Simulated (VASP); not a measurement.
Method: HSE06 screened hybrid, VASP's PBE PAW potentials (set 64) (plane waves; VASP).

VASP input:

POSCAR:
```
Ga32As31
23.0444210
  0.4999999966   0.0000000000   0.0000000000
  0.0000000000   0.4999999966   0.0000000000
  0.0000000000   0.0000000000   0.4999999966
Ga As
32 31
Cartesian
  0.2489550318   0.0003886494   0.0002321859
  0.3745637401   0.1255497165   0.4996749311
  0.3746966953   0.4995552786   0.1254661529
  0.0002906532   0.4997128626   0.4996144720
  0.1254990473   0.1240139624   0.0002827556
  0.2505114282   0.2495867012   0.4996788989
  0.3761152984   0.3748126003   0.0003101018
  0.1252073366   0.0003385369   0.1239298389
  0.2474095786   0.1222991401   0.1224049608
  0.3774145544   0.2524202444   0.1227907114
  0.2505247977   0.4996005187   0.2498096972
  0.3772887074   0.1231671782   0.2518178891
  0.3758940443   0.0007343351   0.3746551456
  0.4996558392   0.2509862101   0.0004988730
  0.1246341181   0.3752475863   0.4996456880
  0.0005624606   0.1253819290   0.1253859837
  0.1244943481   0.2496171655   0.1254703879
  0.2503634268   0.3756823768   0.1253358228
  0.4997654919   0.0004699774   0.2511168783
  0.1244805065   0.1254276935   0.2496880985
  0.2472577199   0.2527269807   0.2527328088
  0.3747858438   0.3757179806   0.2497717645
  0.1247180267   0.4997155452   0.3754286963
  0.2505777809   0.1253991956   0.3754627696
  0.3747411154   0.2496439196   0.3755526234
  0.4997873627   0.3746990808   0.1238439023
  0.0006390737   0.2497627278   0.2498114076
  0.1254196100   0.3748789660   0.2511649135
  0.4996590250   0.1238778202   0.3749297718
  0.1254047790   0.2510577778   0.3748719461
  0.2488649996   0.3747100942   0.3750040646
  0.0003175570   0.3753424403   0.3754101997
  0.3130145445   0.0626725686   0.0627072250
  0.4372687154   0.1870819996   0.0628394920
  0.4373742326   0.0627770309   0.1870063286
  0.0624341707   0.0625818302   0.0624082691
  0.1877698267   0.1879712788   0.0628049034
  0.3120941132   0.3123403159   0.0627916955
  0.4375335336   0.4376578297   0.0625241394
  0.1876924750   0.0626555840   0.1881152555
  0.4373799785   0.3123847578   0.1880364775
  0.3122172837   0.0630774345   0.3120500310
  0.4373809750   0.1879513716   0.3123290885
  0.4373474491   0.0626117035   0.4377668420
  0.0626413943   0.3124355383   0.0625101687
  0.1874448719   0.4374786451   0.0624048211
  0.0625056413   0.1875399178   0.1875460569
  0.1876947059   0.3124045523   0.1870036247
  0.3125337948   0.4375888239   0.1875512903
  0.0626057659   0.0625727115   0.3126303518
  0.1876988252   0.1870161261   0.3124227699
  0.3129700021   0.3123947859   0.3124100968
  0.4375302278   0.4376583333   0.3126646456
  0.1876224587   0.0625956751   0.4373525116
  0.3125409353   0.1875596209   0.4375581823
  0.4375597309   0.3124900423   0.4375260013
  0.0624831754   0.4375300347   0.1875255397
  0.0625775995   0.3125894735   0.3126366143
  0.1876257824   0.4376618188   0.3126543749
  0.0625066686   0.1875309006   0.4376041420
  0.1875437706   0.3123838674   0.4377984463
  0.3125399900   0.4376340445   0.4374958055
  0.0625082559   0.4375160830   0.4375323592
```

### KPOINTS
```
Automatic mesh
0
Gamma
1 1 1
0 0 0
```

INCAR:
```
LWAVE = F
LMAXMIX = 4   # l cut-off of mixed one-centre charges
NELM = 50   # most electronic steps
ALGO = Normal
ISIF = 0
ENCUT = 400   # plane-wave cut-off (eV)
ISYM = 0
LREAL = Auto
HFSCREEN = 0.2
GGA = PE   # PBE
LHFCALC = T
ISMEAR = 0
PRECFOCK = Fast
PREC = Normal
NELECT = 252.0
EDIFF = 1E-5
SYSTEM = Ga32As31
AEXX = 0.25
LCHARG = F
NELMIN = 4
LASPH = T   # aspherical one-centre terms
SIGMA = 0.05   # width (eV)
```

POTCAR, in this order: Ga As (PBE.64 set). Program: vasp_gam. Read from the step before: WAVECAR.

Output of the run:

### OUTCAR
```
 ion  position               nearest neighbor table
   1  0.498  0.001  0.000-  54 2.48  46 2.48  33 2.51  62 2.52
   2  0.749  0.251  0.999-  55 2.48  34 2.49  33 2.49  44 2.50
   3  0.749  0.999  0.251-  49 2.48  35 2.49  33 2.50  39 2.50
   4  0.001  0.999  0.999-  63 2.48  44 2.50  39 2.50  36 2.50
   5  0.251  0.248  0.001-  54 2.48  36 2.48  37 2.51  60 2.52
   6  0.501  0.499  0.999-  55 2.48  38 2.49  37 2.49  61 2.50
   7  0.752  0.750  0.001-  39 2.48  56 2.48  38 2.51  62 2.52
   8  0.250  0.001  0.248-  36 2.48  46 2.48  40 2.51  57 2.52
   9  0.495  0.245  0.245-  37 2.46  33 2.46  40 2.46
  10  0.755  0.505  0.246-  34 2.47  41 2.47  38 2.47
  11  0.501  0.999  0.500-  49 2.48  42 2.49  40 2.50  59 2.50
  12  0.755  0.246  0.504-  35 2.47  43 2.47  42 2.47
  13  0.752  0.001  0.749-  44 2.48  53 2.48  42 2.51  62 2.52
  14  0.999  0.502  0.001-  45 2.48  56 2.48  34 2.51  60 2.52
  15  0.249  0.750  0.999-  63 2.48  61 2.50  45 2.50  46 2.50
  16  0.001  0.251  0.251-  47 2.48  35 2.49  34 2.50  36 2.50
  17  0.249  0.499  0.251-  47 2.48  48 2.50  37 2.50  45 2.50
  18  0.501  0.751  0.251-  49 2.48  48 2.50  38 2.50  46 2.50
  19  1.000  0.001  0.502-  50 2.48  53 2.48  35 2.51  57 2.52
  20  0.249  0.251  0.499-  47 2.48  51 2.50  40 2.50  50 2.50
  21  0.495  0.505  0.505-  51 2.46  48 2.46  52 2.46
  22  0.750  0.751  0.500-  49 2.48  53 2.50  41 2.50  52 2.50
  23  0.249  0.999  0.751-  63 2.48  54 2.50  59 2.50  50 2.50
  24  0.501  0.251  0.751-  55 2.48  42 2.49  51 2.50  54 2.50
...
```

File OSZICAR:
```
       N       E                     dE             d eps       ncg     rms          rms(c)
DAV:   1    -0.300978755219E+03   -0.30098E+03   -0.21600E+01   316   0.126E+01    0.133E+01
DAV:   2    -0.301100412177E+03   -0.12166E+00   -0.52651E-01   338   0.113E+00    0.885E+00
DAV:   3    -0.301046222135E+03    0.54190E-01   -0.34918E-02   354   0.326E-01    0.519E+00
DAV:   4    -0.301026437688E+03    0.19784E-01   -0.15725E-02   354   0.204E-01    0.294E+00
DAV:   5    -0.301020250095E+03    0.61876E-02   -0.44578E-03   368   0.106E-01    0.165E+00
DAV:   6    -0.301018091911E+03    0.21582E-02   -0.10050E-03   352   0.571E-02    0.920E-01
DAV:   7    -0.301017347275E+03    0.74464E-03   -0.32104E-04   352   0.345E-02    0.506E-01
DAV:   8    -0.301017111615E+03    0.23566E-03   -0.11486E-04   360   0.210E-02    0.275E-01
DAV:   9    -0.301017044476E+03    0.67140E-04   -0.36308E-05   288   0.123E-02    0.148E-01
DAV:  10    -0.301017029345E+03    0.15131E-04   -0.12784E-05   186   0.775E-03    0.807E-02
DAV:  11    -0.301017028813E+03    0.53208E-06   -0.53671E-06   186   0.479E-03
   1 F= -.30101703E+03 E0= -.30101703E+03  d E =-.340416E-15
```

OUTCAR:
```
------------------------ aborting loop because EDIFF is reached ----------------------------------------
  volume of cell :     1529.70
      direct lattice vectors                 reciprocal lattice vectors
    11.522210421  0.000000000  0.000000000     0.086788903  0.000000000  0.000000000
     0.000000000 11.522210421  0.000000000     0.000000000  0.086788903  0.000000000
     0.000000000  0.000000000 11.522210421     0.000000000  0.000000000  0.086788903
  FREE ENERGIE OF THE ION-ELECTRON SYSTEM (eV)
  ---------------------------------------------------
  free  energy   TOTEN  =      -301.0170288128 eV

  energy  without entropy=     -301.0170288128  energy(sigma->0) =     -301.01702881

  exchange ACFDT corr.  =         0.00000000  see jH, gK, PRB 81, 115126
```
(Selected blocks of OUTCAR.)

The cell is charged, with a uniform compensating background. The supercell is sampled at Γ alone, which is coarse: total energies, pressure and levels can be off, energies of defects by several tenths of an eV.

The cell is a supercell with a defect, built from GaAs (zinc blende): vac_As, charge -1. The cell's shape comes from a PBE relaxation. The run is not spin-polarised, so no state with unpaired spins was tried. The vacancy's surroundings stay nearly tetrahedral. The highest filled level is a single one that looks like the host's conduction-band edge, and a nearly threefold level, as expected of the vacancy, lies empty about 0.6 eV above it. The added charge is thus probably spread over the host rather than bound at the vacancy, and a distorted cell with the electrons localised there may lie lower in energy.
